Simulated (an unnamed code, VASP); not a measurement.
# VRu34 in two plane-wave programs, part 2 of 2

Aim: how closely do two programs agree when they are given the same cell, functional and k mesh?  The structure shown is the end of the VASP relaxation below.

VASP 6.6.1 and the unnamed code.

So far: Set-up; VASP: relaxation, PBEsol.

### 3. The unnamed code: single point, PBEsol

Level of this step: the unnamed code beside VASP: Kohn-Sham DFT, plane waves, PBEsol (unnamed code).

The unnamed code runs on its default PAW (the set named soft_2) files.

The same cell, functional, mesh and smearing now go to the unnamed code, which takes its cutoff from its data sets.

input.yaml

```yaml
crystal:
  lattice:
    - [8.05787428, 0.0, 0.0]
    - [-4.02893714, 6.97832383, 0.0]
    - [0.0, 0.0, 8.46638504]
  atoms:
    - { symbol: V, position: [0.99947603, 0.99973744, 0.99699406], spin: 0.6 }
    - { symbol: Ru, position: [0.9971992, 0.99861201, 0.49982954] }
    - { symbol: Ru, position: [0.99882199, 0.33255271, 0.00073984] }
    - { symbol: Ru, position: [0.99879778, 0.33237657, 0.50002838] }
    - { symbol: Ru, position: [0.99882229, 0.66626843, 0.00073975] }
    - { symbol: Ru, position: [0.99879798, 0.66642011, 0.50002843] }
    - { symbol: Ru, position: [0.33298835, 0.00091644, 0.00021825] }
    - { symbol: Ru, position: [0.33430893, 0.00124613, 0.49989937] }
    - { symbol: Ru, position: [0.33298746, 0.33207069, 0.00021833] }
    - { symbol: Ru, position: [0.33430851, 0.33306207, 0.49989924] }
    - { symbol: Ru, position: [0.33386362, 0.66693153, 0.0009643] }
    - { symbol: Ru, position: [0.33362725, 0.66681341, 0.49935038] }
    - { symbol: Ru, position: [0.67053179, 0.99840167, 0.99929009] }
    - { symbol: Ru, position: [0.66797373, 0.99799754, 0.50150717] }
    - { symbol: Ru, position: [0.66625636, 0.3331279, 0.00011271] }
    - { symbol: Ru, position: [0.66669851, 0.33334904, 0.49976109] }
    - { symbol: Ru, position: [0.67053178, 0.67212985, 0.99929053] }
    - { symbol: Ru, position: [0.66797455, 0.66997639, 0.5015072] }
    - { symbol: Ru, position: [0.11035499, 0.21958713, 0.24933157], spin: 0.6 }
    - { symbol: Ru, position: [0.11172944, 0.22220083, 0.75016299], spin: 0.6 }
    - { symbol: Ru, position: [0.11079864, 0.55539881, 0.25027106] }
    - { symbol: Ru, position: [0.11106315, 0.55553114, 0.75023687] }
    - { symbol: Ru, position: [0.11035595, 0.89076716, 0.24933163] }
    - { symbol: Ru, position: [0.11172986, 0.88952803, 0.75016326] }
    - { symbol: Ru, position: [0.44384223, 0.22192081, 0.24998919] }
    - { symbol: Ru, position: [0.44374641, 0.22187272, 0.75007806] }
    - { symbol: Ru, position: [0.44577843, 0.55609166, 0.24996298] }
    - { symbol: Ru, position: [0.44259365, 0.55402106, 0.75026098] }
    - { symbol: Ru, position: [0.4457786, 0.88968655, 0.24996284] }
    - { symbol: Ru, position: [0.44259359, 0.88857156, 0.75026109] }
    - { symbol: Ru, position: [0.77695959, 0.22007569, 0.24903803] }
    - { symbol: Ru, position: [0.7773039, 0.2233243, 0.74981718] }
    - { symbol: Ru, position: [0.77696017, 0.55688346, 0.24903812] }
    - { symbol: Ru, position: [0.77730347, 0.55397842, 0.74981727] }
    - { symbol: Ru, position: [0.77936402, 0.88968187, 0.25189824], spin: 0.6 }
hamiltonian:
  xc: pbesol
  pseudopotentials: { kind: paw }
magnetization:
  spin_polarized: true
kpoints:
  mp_grid: { grid: [5, 5, 4] }
scf:
  occupations: { method: methfessel_paxton, width: 0.2 }
  n_extra_bands: 15
output:
  forces: true
  eigenvalues: true
```

Launch:

```
dft run input.yaml --threads 8 --pin off --max-ram 18432MiB --backend cpu --events-out ev --progress --plain --runs-dir out
```

Numbers of over 12 decimals in the logs are rounded to 6 here.

The program printed:

```text
Warning: the band count 294 (scf.n_extra_bands) hosts the net moment |M| = 2.4000 μB (N_el = 557) but caps the reachable moment at 2·n_bands − N_el = 31.0000 μB, below the 336 bands that the automatic rule leaves for it — a moment growing past the seed, or the majority channel's smearing tail, pins there with fewer empty majority states than that count leaves; raise or omit scf.n_extra_bands unless the cap is intended
scf.n_extra_bands = 15 over 279 filled bands (N_el = 557.0): the run solves 294 bands
Engine: dft, aarch64-unknown-linux-gnu
Pseudopotentials: kind: paw
Pseudopotential: V, paw, valence charge 13, recommended cutoff 420 eV (normal), V.paw
Pseudopotential: Ru, paw, valence charge 16, recommended cutoff 420 eV (normal), Ru.paw
Functional definition: PBEsol
  exchange = pbesol_x
  correlation = pbesol_c
Crystal: 35 atoms, lattice volume = 476.069 Å³
Basis set: ecut = 420 eV, 9395 PW (Γ), exchange–correlation on 108×108×120 points (8 copies of the dense FFT grid, shifted against one another)
Bands: 294, of which v1, the nominal top of the filled ones, is band 279 counted from 1 (278 counted from 0)
Symmetry: 1 space group operations
Space group: P1 (ITA 1), of the structure as read, at distance tolerance 7.8e-5 Å
Magnetic group: BNS 1.1 (UNI 1), of the structure as read, at distance tolerance 7.8e-5 Å
k-points: 51 of 100 (time reversal used)
Non-local potential: V, projectors of the file, l = 0: 3, l = 1: 2, l = 2: 3, l = 3: 1
Non-local potential: Ru, projectors of the file, l = 0: 3, l = 1: 2, l = 2: 2, l = 3: 1
PAW form: soft (Blöchl's): semilocal exchange-correlation on the pseudo side does not see the compensation charge
PAW frozen core: V, regenerated for the run's functional, and the local potential with it (the file was generated under x = pbe(κ = 0.804, μ = 0.219515), c = pbe(β = 0.066725))
PAW frozen core: Ru, regenerated for the run's functional, and the local potential with it (the file was generated under x = pbe(κ = 0.804, μ = 0.219515), c = pbe(β = 0.066725))
PAW one-centre angular grid: V, 590 points (default); XC on 64 Gauss nodes
PAW one-centre angular grid: Ru, 590 points (default); XC on 64 Gauss nodes
Initial density: superposition of atomic densities (chi_scale 0.1, normalization cell, long waves kept (reshape's long-wave potential 0.08 eV rms))
Starting moments: Σ|m| = 2.4 μB on 4 of 35 sites
Initial wavefunctions: pseudopotential atomic-orbital guess
Functional: x = pbesol(κ = 0.804, μ = 0.123457), c = pbesol(β = 0.046)
SCF iter   1: F=—  HF=-200674.457870 eV  |F-HF|=—  |Δ(HF+E_count)|=         —  Δρ=7.27e-2 (↑7.19e-2 ↓7.27e-2)  dr2=1.50e2  dr2_m=4.09e-1  M=0.205 μB ∫|m|=0.711 μB  β_m=0.30  ethr=3.10e-3  ⟨swp⟩=5.0  Hψ=97740  notcnv=0
Mixer restart at iter 1: flushing history
preconditioner: auto → Kerker (q_TF=auto, 2.801 Å⁻¹)  [metal: Δε(μ)=0.001 eV  Ē_g=4.364 eV  σ=0.200 eV  W_gap=0.00  n_scr=162 (ndim 8)  ℏωp=28.3 eV  f_vac=0.002  D(μ)=23.83/eV (n_scr^D=212)]
spin=Collinear: Kerker preconditioning applied to the charge; magnetization (m = ρ↑ − ρ↓) channel mixes plain (no charge-response kernel on spin).
SCF iter   2: F=—  HF=-200656.855159 eV  |F-HF|=—  |Δ(HF+E_count)|=    1.76e1  Δρ=4.71e-2 (↑4.64e-2 ↓4.71e-2)  dr2=5.96e1  dr2_m=2.52e-1  M=0.130 μB ∫|m|=0.588 μB  β_m=0.55  ethr=3.10e-3  ⟨swp⟩=2.0  Hψ=54133  notcnv=0  defer=29
SCF iter   3: F=—  HF=-200641.894338 eV  |F-HF|=—  |Δ(HF+E_count)|=    1.50e1  Δρ=2.37e-2 (↑2.37e-2 ↓2.34e-2)  dr2=2.11e1  dr2_m=1.67e-2  M=0.023 μB ∫|m|=0.292 μB  β_m=0.48  ethr=3.10e-3  ⟨swp⟩=3.0  Hψ=95778  notcnv=0  defer=4
SCF iter   4: F=—  HF=-200644.258335 eV  |F-HF|=—  |Δ(HF+E_count)|=    2.36e0  Δρ=8.36e-3 (↑8.36e-3 ↓8.17e-3)  dr2=1.39e0  dr2_m=9.71e-3  M=0.011 μB ∫|m|=0.250 μB  β_m=0.66  ethr=3.10e-3  ⟨swp⟩=2.8  Hψ=56270  notcnv=0
SCF iter   5: F=—  HF=-200644.417273 eV  |F-HF|=—  |Δ(HF+E_count)|=   1.59e-1  Δρ=3.44e-3 (↑3.44e-3 ↓3.35e-3)  dr2=4.17e-1  dr2_m=1.02e-3  M=-0.010 μB ∫|m|=0.111 μB  β_m=0.66  ethr=2.49e-4  ⟨swp⟩=2.0  Hψ=55869  notcnv=0
SCF iter   6: F=—  HF=-200644.427256 eV  |F-HF|=—  |Δ(HF+E_count)|=   9.98e-3  Δρ=2.81e-3 (↑2.81e-3 ↓2.76e-3)  dr2=3.20e-1  dr2_m=2.24e-4  M=-0.012 μB ∫|m|=0.061 μB  β_m=0.53  ethr=7.48e-5  ⟨swp⟩=2.0  Hψ=44781  notcnv=0
SCF iter   7: F=—  HF=-200644.418897 eV  |F-HF|=—  |Δ(HF+E_count)|=   8.36e-3  Δρ=7.09e-4 (↑7.09e-4 ↓6.76e-4)  dr2=8.44e-3  dr2_m=9.86e-5  M=-0.010 μB ∫|m|=0.045 μB  β_m=0.73  ethr=5.75e-5  ⟨swp⟩=2.0  Hψ=36206  notcnv=0
SCF iter   8: F=—  HF=-200644.419971 eV  |F-HF|=—  |Δ(HF+E_count)|=   1.07e-3  Δρ=5.99e-4 (↑5.74e-4 ↓5.99e-4)  dr2=1.45e-2  dr2_m=1.09e-5  M=-0.004 μB ∫|m|=0.017 μB  β_m=0.73  ethr=1.52e-6  ⟨swp⟩=2.0  Hψ=57238  notcnv=0
SCF iter   9: F=—  HF=-200644.419720 eV  |F-HF|=—  |Δ(HF+E_count)|=   2.51e-4  Δρ=1.37e-4 (↑1.37e-4 ↓1.37e-4)  dr2=8.96e-4  dr2_m=3.57e-6  M=-0.003 μB ∫|m|=0.010 μB  β_m=0.85  ethr=1.52e-6  ⟨swp⟩=2.0  Hψ=40765  notcnv=0
[...]
Mixer restart at iter 12: flushing history
iteration 12: the input's own smearing fills from here on; a Gaussian of 0.2 eV has filled iterations ahead of it
[...]
SCF iter  18: F=—  HF=-200644.137319 eV  |F-HF|=—  |Δ(HF+E_count)|=   1.16e-6  S|Δr|=    0.00e0  Δρ=5.32e-6 (↑5.32e-6 ↓5.31e-6)  dr2=1.05e-6  dr2_m=3.69e-10  M=0.000 μB ∫|m|=0.000 μB  β_m=0.77  ethr=2.26e-9  ⟨swp⟩=2.0  Hψ=34739  notcnv=0
SCF iter  19: F=—  HF=-200644.137319 eV  |F-HF|=—  |Δ(HF+E_count)|=   4.35e-8  S|Δr|=    0.00e0  Δρ=5.52e-6 (↑5.52e-6 ↓5.48e-6)  dr2=1.16e-6  dr2_m=9.71e-11  M=0.000 μB ∫|m|=0.000 μB  β_m=0.77  ethr=1.89e-10  ⟨swp⟩=2.0  Hψ=43179  notcnv=0
SCF iter  20: F=—  HF=-200644.137319 eV  |F-HF|=—  |Δ(HF+E_count)|=   4.47e-8  S|Δr|=    0.00e0  Δρ=4.45e-6 (↑4.45e-6 ↓4.42e-6)  dr2=8.91e-7  dr2_m=2.75e-11  M=0.000 μB ∫|m|=0.000 μB  β_m=0.62  ethr=1.89e-10  ⟨swp⟩=2.0  Hψ=44212  notcnv=0
SCF iter  21: F=-200644.137319 eV  HF=-200644.137319 eV  |F-HF|=6.69e-8  |Δ(HF+E_count)|=   5.82e-8  S|Δr|=    0.00e0  Δρ=1.26e-6 (↑1.26e-6 ↓1.24e-6)  dr2=7.95e-8  dr2_m=4.20e-12  M=0.000 μB ∫|m|=0.000 μB  ethr=1.80e-11  ⟨swp⟩=4.5  Hψ=103746  notcnv=0
SCF 1 converged in 21 iterations: F = -200644.137319 eV  dr2 = 7.95e-8
  greatest PAW one-centre occupation: 1.000 electrons in one spin orbital (limit 2), on the V atom at site 0 (counted from 0), in its partial waves of l = 0
WARN: the starting moments were not kept: the SCF closed with an absolute magnetisation of 9.7e-6 μB, where they sum to 2.4 μB in size (4 sites). That is at most 0.1 of that sum. Measured as dr2_m measures the in/out step, that magnetisation stands 6.2e-12 eV from none, at or under the dr2_threshold of 1.0e-7 eV: it is no larger than a step whose dr2_m would equal this threshold. The system may hold no moment; this S [...]
this state was not tested for a lower state beside it, because cold or Methfessel-Paxton smearing, or corrected tetrahedra, fill the levels in a way that the test cannot read (fill_not_monotonic; see scf.lower_state_search)
SCF converged after 21 iterations
Magnetization: 0.0000 μB (278.5000 up, 278.5000 down)
Absolute magnetization: 0.0000 μB (∫|ρ↑−ρ↓|, with the PAW one-centre terms)
Spin contamination: 0.0000 ħ² per cell (⟨S²⟩ above its minimum at these occupations)
Per-site moments (μB) at R_I (Å): [(2.3937611895717875e-6, 1.073863), (1.7493819486928764e-7, 1.069077), (-2.96573270459394e-8, 1.076961), (1.0802306275239852e-7, 1.080534), (-1.1374523832570956e-7, 1.076962), (-8.587855513365609e-11, 1.080535), (-2.5942295073365937e-7, 1.079638), (-1.3216567861164224e-7, 1.079475), (-1.405677584089425e-7, 1.079639), (6.7468655354109e-8, 1.079475), (-4.6285513460288516e-7, 1.080444), [...]
Free energy (F): -200644.137319 eV
Harris-Foulkes:  -200644.137319 eV  (|F-HF|=6.69e-8)
Internal energy: -200644.157854 eV  (E = F + TS)
E sigma→0 (E₀):  -200644.142452 eV
Entropy (-TS):   0.020536 eV (0.587 meV/atom)
Fermi energy:    23.123638 eV
Step filling:    the computed levels leave a gap of 0.0000 eV = 0.0 smearing widths at the electron count; against every level under it full and every level over it empty, smearing changes F+E_penalty+E_count by +11.932 meV and its σ→0 estimate by +6.798 meV
--- Per-component energies (eV) ---
  E_band       = -2085.607297
  E_kinetic    = 17836.580747
  E_local      = -45504.850524  (includes V_loc(G=0)·N_el)
  E_nonlocal   = 11677.550262
  E_hartree    = 14977.729273
  E_xc         = -6580.486835
  E_vxc        = -8291.883869  (∫ρ·V_xc dr)
  E_paw        = -116666.767197  (= ΣΔE_a)
  E_vpaw       = -7758.446944  (= ΣTr[D̂ρ^β])
  E_aug_tail   = -0.007160  (compensation charges beyond the density's cutoff)
  E_ewald      = -76392.668163
  E_core_change = 8.761742  (= ΣΔE_core)
  E_smearing   = 0.020536  (= −TS)
  E_closure    = 0.000000  (closes the sum)
  Σ components = -200644.137319   (vs F -200644.137319, Δ=0.00e0)
--- Forces (eV/Å), atoms counted from 1 ---
  atom   1  V     -0.01304953    -0.00755781    -0.02111792
  atom   2  Ru    -0.01273533    -0.00910958     0.01632451
  atom   3  Ru     0.00202258    -0.00364100     0.05171835
  atom   4  Ru    -0.00403572    -0.00862300     0.00527518
  atom   5  Ru    -0.00214460     0.00361443     0.05172738
  atom   6  Ru    -0.00989070     0.00125164     0.00531466
  atom   7  Ru    -0.00077956     0.00782008     0.02064946
  atom   8  Ru     0.00854601     0.01427233    -0.02062397
  atom   9  Ru     0.00646898    -0.00456191     0.02063034
  atom  10  Ru     0.01671783     0.00046798    -0.02064604
  atom  11  Ru    -0.00145919    -0.00086141     0.07365228
  atom  12  Ru     0.00418567     0.00244550    -0.07030667
  atom  13  Ru     0.00592307    -0.01015917    -0.03600224
  atom  14  Ru     0.00855056     0.00460771     0.05559817
  atom  15  Ru    -0.01277742    -0.00736328     0.01685507
  atom  16  Ru     0.00656022     0.00383895    -0.04319887
  atom  17  Ru    -0.00581323     0.01017490    -0.03607575
  atom  18  Ru     0.00835943     0.00524980     0.05558837
  atom  19  Ru    -0.00562057     0.00509986    -0.02881831
  atom  20  Ru    -0.01251583    -0.02135877     0.00448501
  atom  21  Ru    -0.00873606    -0.00499111     0.02686101
  atom  22  Ru     0.00845872     0.00492429     0.00955679
  atom  23  Ru     0.00130849    -0.00730414    -0.02862765
  atom  24  Ru    -0.02497937     0.00000940     0.00417099
[...]
atom  28  Ru     0.00511489     0.01554323    -0.00024579
  atom  29  Ru     0.01942120     0.00620402    -0.01188224
  atom  30  Ru     0.01595581    -0.00332223    -0.00027601
  atom  31  Ru    -0.00134566     0.00515548    -0.03884432
  atom  32  Ru     0.00406818    -0.01207840    -0.01727622
  atom  33  Ru     0.00378921    -0.00368744    -0.03874241
  atom  34  Ru    -0.00837541     0.00963643    -0.01735020
  atom  35  Ru    -0.01008397    -0.00577069     0.03016106
  max |Σ_I F_I| component: 6.67e-5 eV/Å
--- Band table (eV; the first three rows and the last of 102) ---
  k-point 0 ↑: bands = [... 275 lower, 23.3222, 23.3325, 23.3623, 23.3661, 23.4941, 23.4946, 23.5039, 23.5872, ... 11 higher]
  k-point 1 ↑: bands = [... 275 lower, 23.1403, 23.2310, 23.3750, 23.4072, 23.4386, 23.4835, 23.5112, 23.5480, ... 11 higher]
  k-point 2 ↑: bands = [... 275 lower, 23.2417, 23.2521, 23.2648, 23.2844, 23.2900, 23.2993, 23.3536, 23.3570, ... 11 higher]
  k-point 50 ↓: bands = [... 275 lower, 22.8201, 22.8917, 22.9536, 23.0092, 23.1232, 23.2233, 23.2541, 23.3106, ... 11 higher]
```

Elapsed: 28 min, on 8 threads of Arm Neoverse N1, shared host; peak memory 13 GiB; 3.7 h of CPU time.

### 4. Side by side

Known differences besides the PAW data sets themselves: the data sets hold 557 valence electrons in the unnamed code (default PAW (the set named soft_2) files) and 277 in VASP; the cutoff is 420 eV in the unnamed code and 300 eV in VASP (PREC = Normal, projectors in real space); the unnamed code makes its cores anew for this functional, VASP keeps those of its PBE data sets. Total energies have different zeros and are not compared.

At this near-relaxed geometry the largest component of a force difference is 75 meV/Å.

### 5. What moves the difference

The difference is large enough to ask for its cause, so further runs change the set-up of one program at a time, as the table lists.

| run | r.m.s. force difference (meV/Å) |
| --- | --- |
| as above | 20 |
| cores kept as stored, as VASP does, whose cores stay as stored | 20 |

The further unnamed-code run took 38 min on 8 threads of Arm Neoverse N1, shared host.

### 6. Outcome

* r.m.s. force difference (single point, PBEsol): 20 meV/Å

The r.m.s. force difference is 20 meV/Å (single point, PBEsol), beyond the 12 meV/Å picked in this series as the mark of a large difference. For single point, PBEsol: no further run halves the r.m.s. force difference; only the unnamed code's side was varied. 2 further runs on this material are not shown. How closely two codes agree says nothing of how well the functional describes the real material.

[Lines on the potential files, build, host, timing and source positions are cut from VASP's logs without a mark.]

[Logs are printed without paths, hosts, clocks, repeated set-up lines and the standing remarks that a program may print on its own settings, such as how far it seeks lower states.]

[Hosts, paths, dates, database ids (printed as entryN), source tags and the programs' standing remarks are cut or masked in the printed files.]
